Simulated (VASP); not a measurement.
# HWCl6 (P312) in VASP: relaxation of cell and atoms with PBE

Aim: the relaxation of cell and atoms of HWCl6 with PBE.

Everything below comes from runs of VASP 6.6.1. Logs are shortened: lines on timing, memory, paths and dates and some standing lists are left out, and cuts for length are marked.

## 1. The structure

Symmetry: P312, No. 149, trigonal system. Conventional cell: a = 6.339 Å, b = 6.339 Å, c = 5.923 Å, α = 90.00°, β = 90.00°, γ = 120.00°. Around H (site symmetry 32) lie 6 Cl at 2.69 Å. W (site symmetry 32) is surrounded by 6 Cl at 2.33 Å. Around Cl (site symmetry 1) lie 1 W at 2.33 Å.

The cell was built by a generator and needn't be a form met in nature.

## 2. Relaxation of cell and atoms, PBE

Input file INCAR:

```
SYSTEM = HWCl6
  PREC = Normal
  ENCUT = 520
  EDIFF = 1E-4
  ISMEAR = 0
  SIGMA = 0.15
  LREAL = .False.
  LASPH = .True.
  NELM = 60
  ALGO = Fast
  ISIF = 3
  LWAVE = .False.
  LCHARG = .False.
  GGA = PE
  IBRION = 2
  NSW = 24
  EDIFFG = -0.08
```

Input file KPOINTS:

```
regular mesh
0
Gamma
  3 3 3
  0 0 0
```

Input file POSCAR:

```
HWCl6
1.0
    6.3385213100      0.0000000000      0.0000000000
   -3.1692606500      5.4893204700      0.0000000000
    0.0000000000      0.0000000000      5.9229535400
H W Cl
1 1 6
Direct
    0.0000000000      0.0000000000      0.5000000000
    0.3333333300      0.6666666700      0.0000000000
    0.0444860000      0.6838229900      0.2296669900
    0.0444860000      0.3606630100      0.7703330100
    0.3161770100      0.9555140000      0.7703330100
    0.3161770100      0.3606630100      0.2296669900
    0.6393369900      0.9555140000      0.2296669900
    0.6393369900      0.6838229900      0.7703330100
```

Potentials or basis: VASP PAW PBE potentials, release 64 (H, W_sv, Cl).

On the command line:

```
> cat potpaw_PBE.64/H/POTCAR potpaw_PBE.64/W_sv/POTCAR potpaw_PBE.64/Cl/POTCAR > POTCAR
> mpirun -np 1 vasp_std > vasp.out
```

OUTCAR:

```text
SYSTEM = HWCl6
   PREC = Normal
   ENCUT = 520
   EDIFF = 1E-4
   ISMEAR = 0
   LREAL = .False.
   LASPH = .True.
   NELM = 60
   ISIF = 3
   GGA = PE
   IBRION = 2
   NSW = 24
   EDIFFG = -0.08

 ion  position               nearest neighbor table
   1  0.000  0.000  0.500-
   2  0.333  0.667  0.000-   5 2.33   3 2.33   4 2.33   7 2.33   6 2.33   8 2.33
   3  0.044  0.684  0.230-   2 2.33
   4  0.044  0.361  0.770-   2 2.33
   5  0.316  0.956  0.770-   2 2.33
   6  0.316  0.361  0.230-   2 2.33
   7  0.639  0.956  0.230-   2 2.33
   8  0.639  0.684  0.770-   2 2.33

  LATTYP: Found a hexagonal cell.
 ALAT       =     6.3385213100
 C/A-ratio  =     0.9344377419

  Lattice vectors:

 A1 = (   6.3385213100,   0.0000000000,   0.0000000000)
 A2 = (  -3.1692606500,   5.4893204700,   0.0000000000)
 A3 = (   0.0000000000,   0.0000000000,   5.9229535400)

Analysis of symmetry for initial positions (statically):
=====================================================================
 Subroutine PRICEL returns:
 Original cell was already a primitive cell.

 Routine SETGRP: Setting up the symmetry group for a
 hexagonal supercell.

 Subroutine GETGRP returns: Found  6 space group operations
 (whereof  6 operations were pure point group operations)
 out of a pool of 24 trial point group operations.

The static configuration has the point symmetry D_3 .

Analysis of symmetry for dynamics (positions and initial velocities):
=====================================================================
 Subroutine PRICEL returns:
 Original cell was already a primitive cell.

 Routine SETGRP: Setting up the symmetry group for a
 hexagonal supercell.

 Subroutine GETGRP returns: Found  6 space group operations
 (whereof  6 operations were pure point group operations)
 out of a pool of 24 trial point group operations.

The dynamic configuration has the point symmetry D_3 .

 Subroutine INISYM returns: Found  6 space group operations
 (whereof  6 operations are pure point group operations),
 and found     1 'primitive' translations

----------------------------------------------------------------------------------------

                                     Primitive cell

  volume of cell :     206.0843

  direct lattice vectors                    reciprocal lattice vectors
     6.338521310  0.000000000  0.000000000     0.157765503  0.091085955  0.000000000
    -3.169260650  5.489320470  0.000000000     0.000000000  0.182171911  0.000000000
     0.000000000  0.000000000  5.922953540     0.000000000  0.000000000  0.168834686

  length of vectors
     6.338521310  6.338521302  5.922953540     0.182171911  0.182171911  0.168834686

  position of ions in fractional coordinates (direct lattice)
     0.000000000  0.000000000  0.500000000
     0.333333330  0.666666670  0.000000000
     0.044486000  0.683822990  0.229666990
     0.044486000  0.360663010  0.770333010
     0.316177010  0.955514000  0.770333010
     0.316177010  0.360663010  0.229666990
     0.639336990  0.955514000  0.229666990
     0.639336990  0.683822990  0.770333010

  ion indices of the primitive-cell ions
   primitive index   ion index
                 1           1
                 2           2
                 3           3
                 4           4
                 5           5
                 6           6
                 7           7
                 8           8

----------------------------------------------------------------------------------------

 KPOINTS: regular mesh

Automatic generation of k-mesh.
 Grid dimensions read from file:
 generate k-points for:    3    3    3

 Generating k-lattice:

  Cartesian coordinates                     Fractional coordinates (reciprocal lattice)
     0.052588501  0.030361985  0.000000000     0.333333333 -0.000000000  0.000000000
     0.000000000  0.060723970  0.000000000     0.000000000  0.333333333  0.000000000
     0.000000000  0.000000000  0.056278229     0.000000000  0.000000000  0.333333333

  Length of vectors
     0.060723970  0.060723970  0.056278229

  Shift w.r.t. Gamma in fractional coordinates (k-lattice)
     0.000000000  0.000000000  0.000000000

 Subroutine IBZKPT returns following result:
 ===========================================

 Found      7 irreducible k-points:

 Following reciprocal coordinates:
            Coordinates               Weight
  0.000000  0.000000  0.000000      1.000000
  0.333333 -0.000000  0.000000      6.000000
  0.333333  0.333333  0.000000      2.000000
  0.000000  0.000000  0.333333      2.000000
  0.333333 -0.000000  0.333333     12.000000
  0.333333  0.333333  0.333333      2.000000
 -0.333333 -0.333333  0.333333      2.000000
   k-points           NKPTS =      7   k-points in BZ     NKDIM =      7   number of bands    NBANDS=     34
   number of dos      NEDOS =    301   number of ions     NIONS =      8
   total plane-waves  NPLWV =  46656
   dimension x,y,z NGX =    36 NGY =   36 NGZ =   36
   dimension x,y,z NGXF=    72 NGYF=   72 NGZF=   72
   ions per type =               1   1   6
   NGX,Y,Z   is equivalent  to a cutoff of   9.44,  9.44, 10.10 a.u.
   NGXF,Y,Z  is equivalent  to a cutoff of  18.88, 18.88, 20.21 a.u.
 SYSTEM =  HWCl6
   PREC   = normal    normal or accurate (medium, high low for compatibility)
   ISTART =      0    job   : 0-new  1-cont  2-samecut
   ICHARG =      2    charge: 1-file 2-atom 10-const
   ISPIN  =      1    spin polarized calculation?
   LNONCOLLINEAR =      F non collinear calculations
   LSORBIT =      F    spin-orbit coupling
   LASPH  =      T    aspherical Exc in radial PAW
   ENCUT  =  520.0 eV  38.22 Ry    6.18 a.u.  11.79 11.79 11.01*2*pi/ulx,y,z
   NELM   =     60;   NELMIN=  2; NELMDL= -5     # of ELM steps
   EDIFF  = 0.1E-03   stopping-criterion for ELM
   LREAL  =      F    real-space projection
   EDIFFG = -.8E-01   stopping-criterion for IOM
   NSW    =     24    number of steps for IOM
   IBRION =      2    ionic relax: 0-MD 1-quasi-New 2-CG
   NFREE  =      1    steps in history (QN), initial steepest desc. (CG)
   ISIF   =      3    stress and relaxation
   ISYM   =      2    0-nonsym 1-usesym 2-fastsym
   POTIM  = 0.5000    time-step for ionic-motion
   TEBEG  =    0.0;   TEEND  =   0.0 temperature during run
   PSTRESS=    0.0 pullay stress
   NELECT =      57.0000    total number of electrons
   NUPDOWN=      -1.0000    fix difference up-down
   EMIN   =  10.00;   EMAX   =-10.00  energy-range for DOS
   EFERMI =   0.00;   METHOD = LEGACY
   ISMEAR =     0;   SIGMA  =   0.15  broadening in eV -4-tet -1-fermi 0-gaus
   EFERMI_NEDOS =   21; number of points for ismear=-14 and -15
   IALGO  =     68    algorithm
   IMIX   =      4    mixing-type and parameters
     AMIX     =   0.40;   BMIX     =  1.00
     AMIX_MAG =   1.60;   BMIX_MAG =  1.00
  volume/ion in A,a.u.               =      25.76       173.84
  Fermi-wavevector in a.u.,A,eV,Ry     =   1.066641  2.015659 15.479653  1.137722
  Thomas-Fermi vector in A             =   2.202232
   LORBIT       =      0    0 simple, 1 ext, 2 COOP (PROOUT), +10 PAW based schemes
   GGA     = PE    functional components
   LHFCALC =     F    Hartree Fock is set to
   AEXX    =    0.0000 exact exchange contribution
   IVDW    =     0    specifies the selected vdW correction
   LEPSILON=     F    determine dielectric tensor
   LRPA    =     F    only Hartree local field effects (RPA)
 conjugate gradient relaxation of ions
 non-spin polarized calculation
 RMM-DIIS sequential band-by-band and
 Gauss-broadening in eV      SIGMA  =   0.15
  energy-cutoff  :      520.00
  volume of cell :      206.08
 maximum number of plane-waves:      5578
   NGX = 23   NGY = 23   NGZ = 23

--------------------------------------- Ionic step        1  -------------------------------------------

 number of electron      56.9999987 magnetization

 Free energy of the ion-electron system (eV)
  ---------------------------------------------------
  ext. energy  EPLUGINS =         0.00000000
  ---------------------------------------------------
  free energy    TOTEN  =       -30.56543734 eV

  energy without entropy =      -30.50276461  energy(sigma->0) =      -30.53410098

------------------------ aborting loop because EDIFF is reached ----------------------------------------

  FORCE on cell =-STRESS in cart. coord.  units (eV):
  Direction    XX          YY          ZZ          XY          YZ          ZX
  --------------------------------------------------------------------------------------
  -------------------------------------------------------------------------------------
  Total       -0.8363442     -0.8363442     -1.7705422     -0.0000000      0.0000000     -0.0000000
  in kB       -6.5020569     -6.5020569    -13.7648660     -0.0000000      0.0000000     -0.0000000
  external PRESSURE =      -8.9229932 kB  Pullay stress =       0.0000000 kB
[... 107 lines left out ...]
  FREE ENERGIE OF THE ION-ELECTRON SYSTEM (eV)
  ---------------------------------------------------
  free  energy   TOTEN  =       -30.5810727412 eV

  energy  without entropy=      -30.5184788676  energy(sigma->0) =      -30.54977580

[... ionic steps 4 to 10 ...]

--------------------------------------- Ionic step       11  -------------------------------------------

 number of electron      56.9999990 magnetization

------------------------ aborting loop because EDIFF is reached ----------------------------------------

  FORCE on cell =-STRESS in cart. coord.  units (eV):
  Direction    XX          YY          ZZ          XY          YZ          ZX
  --------------------------------------------------------------------------------------
  -------------------------------------------------------------------------------------
  Total        0.2884852      0.2884852     -0.1286409      0.0000000      0.0000000      0.0000000
  in kB        2.3937517      2.3937517     -1.0674185      0.0000000      0.0000000      0.0000000
  external PRESSURE =       1.2400283 kB  Pullay stress =       0.0000000 kB
[... 69 lines left out ...]
  energy  without entropy=      -30.5925752981  energy(sigma->0) =      -30.62682134

--------------------------------------- Ionic step       13  -------------------------------------------

 number of electron      56.9999993 magnetization

 Free energy of the ion-electron system (eV)
  ---------------------------------------------------
  ext. energy  EPLUGINS =         0.00000000
  ---------------------------------------------------
  free energy    TOTEN  =       -30.66346103 eV

  energy without entropy =      -30.59514363  energy(sigma->0) =      -30.62930233

 E-fermi :   1.3717     XC(G=0):  -8.3720

 val. band max:        1.3640889316   @ k =   0.3333  -0.0000   0.0000
 cond. band min:       1.4442072939   @ k =   0.3333   0.3333   0.0000
 fundamental gap:      0.0801183623
 Fermi energy:         1.3716819806

 k-point     1 :       0.0000    0.0000    0.0000
  band No.  band energies     occupation
      1     -74.7376      2.00000
      2     -38.8697      2.00000
      3     -38.8031      2.00000
      4     -38.8031      2.00000
      5     -14.4445      2.00000
      6     -13.5233      2.00000
[... 283 lines left out ...]
  FREE ENERGIE OF THE ION-ELECTRON SYSTEM (eV)
  ---------------------------------------------------
  free  energy   TOTEN  =       -30.6634610279 eV

  energy  without entropy=      -30.5951436303  energy(sigma->0) =      -30.62930233

 reached required accuracy - stopping structural energy minimisation
```

Run time: 3.5 min. Hardware: 1 thread of AMD EPYC 7R13 (Zen 3), shared host; peak memory 0.21 GiB.

What came out:

- Free energy: -30.6635 eV
- Relaxed volume: 24.12 Å³/atom
- Relaxed cell: a = 6.231 Å, b = 6.231 Å, c = 5.740 Å, α = 90.00°, β = 90.00°, γ = 120.00°
- Space group after relaxing (to 0.05 Å): P312 (No. 149)
- Energy gained by relaxing: 12.3 meV/atom
- Ionic steps: 13
- Pressure after relaxing: -0.2 GPa
- Largest force after relaxing: 0.034 eV/Å
- Band gap on the k mesh: none (metal or under the smearing width)

Forces in eV/Å, atoms in the order of the input:
```
H    0.000  0.000  0.000
W    0.000  0.000  0.000
Cl  -0.017 -0.029  0.003
Cl  -0.034  0.000 -0.003
Cl   0.017  0.029 -0.003
Cl   0.034  0.000  0.003
Cl  -0.017  0.029  0.003
Cl   0.017 -0.029 -0.003
```

The path:
```csv
step,energy change (eV),largest force (eV/Å),pressure (GPa),volume (Å³)
1,0.0000,0.2079,-0.89,206.08
2,-0.0133,0.3089,0.57,201.83
3,-0.0156,0.2287,0.24,202.93
4,-0.0299,0.2267,0.18,201.84
5,-0.0521,0.2332,0.18,198.55
6,-0.0678,0.1236,-0.58,198.51
7,-0.0695,0.1410,-0.77,198.50
8,-0.0834,0.0837,-0.49,196.60
9,-0.0952,0.1561,0.29,191.69
10,-0.0957,0.1222,0.27,192.62
11,-0.0955,0.1067,0.12,193.09
12,-0.0956,0.1138,0.05,192.82
13,-0.0980,0.0336,-0.21,192.98
```

Final structure:
```cif
data_structure
_symmetry_space_group_name_H-M 'P 1'
_symmetry_Int_Tables_number 1
_cell_length_a 6.2305
_cell_length_b 6.2305
_cell_length_c 5.7403
_cell_angle_alpha 90.000
_cell_angle_beta 90.000
_cell_angle_gamma 120.000
_cell_volume 192.98
loop_
_atom_site_label
_atom_site_type_symbol
_atom_site_fract_x
_atom_site_fract_y
_atom_site_fract_z
_atom_site_occupancy
H1 H 0.00000 0.00000 0.50000 1
W1 W 0.33333 0.66667 0.00000 1
Cl1 Cl 0.02997 0.66670 0.23356 1
Cl2 Cl 0.02997 0.36327 0.76644 1
Cl3 Cl 0.33330 0.97003 0.76644 1
Cl4 Cl 0.33330 0.36327 0.23356 1
Cl5 Cl 0.63673 0.97003 0.23356 1
Cl6 Cl 0.63673 0.66670 0.76644 1
```

Caveat: the k mesh is coarse (spacing up to 0.38 Å⁻¹), so the values aren't converged; an odd number of electrons without spin polarisation forces a metal; a magnetic or distorted state may lie lower; the relaxation stopped at a loose force limit of 0.08 eV/Å, so its end isn't a converged minimum. The run has no spin-orbit coupling, so splittings on W are missing.
